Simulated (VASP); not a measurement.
Method: LDA (Ceperley-Alder, Perdew-Zunger), VASP's LDA PAW potentials (set 64) (plane waves; VASP).

Input for VASP

**POSCAR**
```
Hg
6.074050
  1.0000000000   0.0000000000   0.0000000000
  0.0000000000   1.0673981940   0.0000000000
 -0.4099469053   0.0000000000   0.9431914456
Hg
6
Cartesian
  0.0000000000   0.0000000000   0.0000000000
 -0.2049734526   0.5336990970   0.4715957228
  0.2798066827   0.3813493528   0.6978296229
  0.3102464121   0.6860488412   0.2453618227
  0.1052729594   0.9150484497   0.7169575454
  0.4847801353   0.1523497442   0.2262339001
```

File KPOINTS:
```
Automatic mesh
0
Gamma
3 3 3
0 0 0
```

**INCAR**
```
# general
SYSTEM   =  Hg
PREC     =  Accurate
ENCUT    =  300   # plane-wave cut-off (eV)
LREAL    =  F   # projection in real space or not
LASPH    =  T

# electronic loop
EDIFF    =  1E-6   # SCF stop (eV)
NELM     =  100   # most electronic steps
ALGO     =  Normal
LMAXMIX  =  6

# smearing
ISMEAR   =  -1
SIGMA    =  0.05

# ions
ISIF     =  2   # forces and stress, cell fixed

# output
LWAVE    =  F
LCHARG   =  F
```

POTCAR, in this order: Hg (LDA.64 set). Program: vasp_std.

The run wrote:

**OUTCAR**
```
 ion  position               nearest neighbor table
   1  0.000  0.000  0.000-   3 3.34   4 3.34   6 3.38   5 3.38   6 3.54   5 3.54
   2  0.000  0.500  0.500-   5 3.34   6 3.34   3 3.38   4 3.38   4 3.54   3 3.54
   3  0.583  0.357  0.740-   4 3.32   1 3.34   2 3.38   5 3.41   5 3.41   6 3.42   6 3.42   2 3.54
  LATTYP: Found a simple monoclinic cell.
 ALAT       =     6.0740500000
 B/A-ratio  =     1.0673981940
 C/A-ratio  =     1.0284291751
 COS(beta)  =    -0.3986146204
 Subroutine PRICEL returns:
 Original cell was already a primitive cell.
 Subroutine GETGRP returns: Found  4 space group operations
The static configuration has the point symmetry S_2 .
 The point group associated with its full space group is C_2h.
The dynamic configuration has the point symmetry S_2 .
 Subroutine INISYM returns: Found  4 space group operations
 Subroutine IBZKPT returns following result:
 Found     10 irreducible k-points:

 Following reciprocal coordinates:
            Coordinates               Weight
  0.000000  0.000000  0.000000      1.000000
  0.333333  0.000000 -0.000000      2.000000
  0.000000  0.333333  0.000000      2.000000
  0.333333  0.333333 -0.000000      4.000000
  0.000000  0.000000  0.333333      2.000000
  0.333333  0.000000  0.333333      2.000000
 -0.333333  0.000000  0.333333      2.000000
  0.000000  0.333333  0.333333      4.000000
  0.333333  0.333333  0.333333      4.000000
 -0.333333  0.333333  0.333333      4.000000
   k-points           NKPTS =     10   k-points in BZ     NKDIM =     10   number of bands    NBANDS=     43
   number of dos      NEDOS =    301   number of ions     NIONS =      6
   total plane-waves  NPLWV =  51840
   dimension x,y,z NGX =    36 NGY =   40 NGZ =   36
   dimension x,y,z NGXF=    72 NGYF=   80 NGZF=   72
   ions per type =               6
   PREC   = accura    normal or accurate (medium, high low for compatibility)
   ISTART =      0    job   : 0-new  1-cont  2-samecut
   ICHARG =      2    charge: 1-file 2-atom 10-const
   ISPIN  =      1    spin polarized calculation?
   LNONCOLLINEAR =      F non collinear calculations
   LSORBIT =      F    spin-orbit coupling
   INIWAV =      1    electr: 0-lowe 1-rand  2-diag
   ENCUT  =  300.0 eV  22.05 Ry    4.70 a.u.   8.58  9.16  8.82*2*pi/ulx,y,z
   NELM   =    100;   NELMIN=  2; NELMDL= -5     # of ELM steps
   EDIFF  = 0.1E-05   stopping-criterion for ELM
   LREAL  =      F    real-space projection
   NLSPLINE    = F    spline interpolate recip. space projectors
   LMAXMIX     =    6 max onsite mixed and CHGCAR
   VOSKOWN=      0    Vosko Wilk Nusair interpolation
   EDIFFG = 0.1E-04   stopping-criterion for IOM
   NSW    =      0    number of steps for IOM
   NBLOCK =      1;   KBLOCK =      1    inner block; outer block
   IBRION =     -1    ionic relax: 0-MD 1-quasi-New 2-CG
   NFREE  =      0    steps in history (QN), initial steepest desc. (CG)
   ISIF   =      2    stress and relaxation
   ISYM   =      2    0-nonsym 1-usesym 2-fastsym
   TEIN   =    0.0    initial temperature
   TEBEG  =    0.0;   TEEND  =   0.0 temperature during run
   SMASS  =  -3.00    Nose mass-parameter (am)
   PSTRESS=    0.0 pullay stress
   NELECT =      72.0000    total number of electrons
   EFERMI =   0.00;   METHOD = LEGACY
   ISMEAR =    -1;   SIGMA  =   0.05  broadening in eV -4-tet -1-fermi 0-gaus
   IALGO  =     38    algorithm
   LDIAG  =      T    sub-space diagonalisation (order eigenvalues)
   IMIX   =      4    mixing-type and parameters
     AMIX     =   0.40;   BMIX     =  1.00
     AMIX_MAG =   1.60;   BMIX_MAG =  1.00
     AMIN     =   0.10
   GGA     = CA    functional components
   VOSKOWN =     0    Vosko Wilk Nusair interpolation
   LHFCALC =     F    Hartree Fock is set to
   LHFONE  =     F    Hartree Fock one center treatment
...
```

**OSZICAR**
```
       N       E                     dE             d eps       ncg     rms          rms(c)
DAV:   1     0.404082325800E+03    0.40408E+03   -0.25872E+04   860   0.981E+02
DAV:   2     0.155381227120E+02   -0.38854E+03   -0.37370E+03   898   0.310E+02
DAV:   3    -0.385697687944E+01   -0.19395E+02   -0.19241E+02   950   0.682E+01
DAV:   4    -0.400548898333E+01   -0.14851E+00   -0.14841E+00   913   0.570E+00
DAV:   5    -0.400646210733E+01   -0.97312E-03   -0.97297E-03   915   0.439E-01    0.404E+00
DAV:   6    -0.391516529014E+01    0.91297E-01   -0.25016E-01   893   0.319E+00    0.330E+00
DAV:   7    -0.390311096778E+01    0.12054E-01   -0.40212E-02   899   0.957E-01    0.145E+00
DAV:   8    -0.390173879584E+01    0.13722E-02   -0.40215E-03   893   0.535E-01    0.939E-02
DAV:   9    -0.390175016552E+01   -0.11370E-04   -0.14421E-04   954   0.750E-02    0.272E-02
DAV:  10    -0.390176314922E+01   -0.12984E-04   -0.22317E-05   887   0.364E-02    0.279E-03
DAV:  11    -0.390176332611E+01   -0.17689E-06   -0.38142E-07   507   0.450E-03
   1 F= -.39017633E+01 E0= -.39017623E+01  d E =-.195409E-05
```

### OUTCAR
```
------------------------ aborting loop because EDIFF is reached ----------------------------------------
  FORCE on cell =-STRESS in cart. coord.  units (eV):
  Direction    XX          YY          ZZ          XY          YZ          ZX
  --------------------------------------------------------------------------------------
  Total       -5.3474057     -5.2865699     -4.8113574      0.0000000      0.0000000     -0.1071636
  in kB      -37.9745218    -37.5424972    -34.1677828      0.0000000      0.0000000     -0.7610205
  external PRESSURE =     -36.5616006 kB  Pullay stress =       0.0000000 kB
  volume of cell :      225.61
      direct lattice vectors                 reciprocal lattice vectors
     6.074050000  0.000000000  0.000000000     0.164634799  0.000000000  0.071556550
     0.000000000  6.483430000  0.000000000     0.000000000  0.154239346  0.000000000
    -2.490038000  0.000000000  5.728992000     0.000000000  0.000000000  0.174550776
 POSITION                                       TOTAL-FORCE (eV/Angst)
 -----------------------------------------------------------------------------------
      0.00000      0.00000      0.00000        -0.000000      0.000000      0.000000
     -1.24502      3.24172      2.86450        -0.000000      0.000000      0.000000
      1.69956      2.31634      4.23865         0.004252     -0.058468     -0.099071
      1.88445      4.16709      1.49034        -0.004252      0.058468      0.099071
      0.63943      5.55805      4.35484        -0.004252     -0.058468      0.099071
      2.94458      0.92538      1.37416         0.004252      0.058468     -0.099071
 -----------------------------------------------------------------------------------
    total drift:                                0.000000      0.000000     -0.000000
  FREE ENERGIE OF THE ION-ELECTRON SYSTEM (eV)
  ---------------------------------------------------
  free  energy   TOTEN  =        -3.9017633261 eV

  energy  without entropy=       -3.9017613720  energy(sigma->0) =       -3.90176235
```
(Selected blocks of OUTCAR.)

File OUTCAR:
```
 val. band max:       -1.1417198672   @ k =   0.0000   0.0000   0.0000

 cond. band min:      -0.0087185117   @ k =   0.3333   0.0000   0.3333


 Fermi energy:        -0.5901224794

 k-point     1 :       0.0000    0.0000    0.0000
  band No.  band energies     occupation
      1      -7.3326      2.00000
      2      -6.8426      2.00000
      3      -6.7377      2.00000
      4      -6.7220      2.00000
      5      -6.7134      2.00000
      6      -6.6196      2.00000
      7      -6.6035      2.00000
      8      -6.5781      2.00000
      9      -6.5097      2.00000
     10      -6.4685      2.00000
     11      -6.4286      2.00000
     12      -6.4008      2.00000
     13      -6.3938      2.00000
     14      -6.3513      2.00000
     15      -6.3218      2.00000
     16      -6.3112      2.00000
     17      -6.2606      2.00000
     18      -6.2597      2.00000
     19      -6.2334      2.00000
     20      -6.2313      2.00000
     21      -6.2187      2.00000
     22      -6.1768      2.00000
     23      -6.1248      2.00000
     24      -6.1095      2.00000
     25      -6.1004      2.00000
     26      -6.0760      2.00000
     27      -6.0060      2.00000
     28      -5.9143      2.00000
     29      -5.8831      2.00000
     30      -5.8219      2.00000
     31      -5.7197      2.00000
     32      -3.3670      2.00000
     33      -2.8685      2.00000
     34      -2.2612      2.00000
     35      -1.5146      2.00000
     36      -1.1417      1.99997
     37       0.5675      0.00000
     38       0.5718      0.00000
     39       1.6272      0.00000
     40       2.0772      0.00000
     41       2.8206      0.00000
     42       3.3727      0.00000
     43       3.9020      0.00000

 k-point     2 :       0.3333    0.0000   -0.0000
  band No.  band energies     occupation
      1      -7.0778      2.00000
      2      -7.0494      2.00000
      3      -6.8437      2.00000
      4      -6.8005      2.00000
      5      -6.6349      2.00000
...
```

Unless said otherwise, spin-orbit coupling is left out, though it shifts the bands of the heavy elements here.

The structure comes from a computed database's Hg entry. It is a hypothetical monoclinic cell, not mercury's known rhombohedral solid. The cell was not relaxed at this level and is strongly stretched (pressure about -37 kB). The gap between the band edges belongs to this stretched cell on the 3 × 3 × 3 mesh: real solid mercury is a metal.
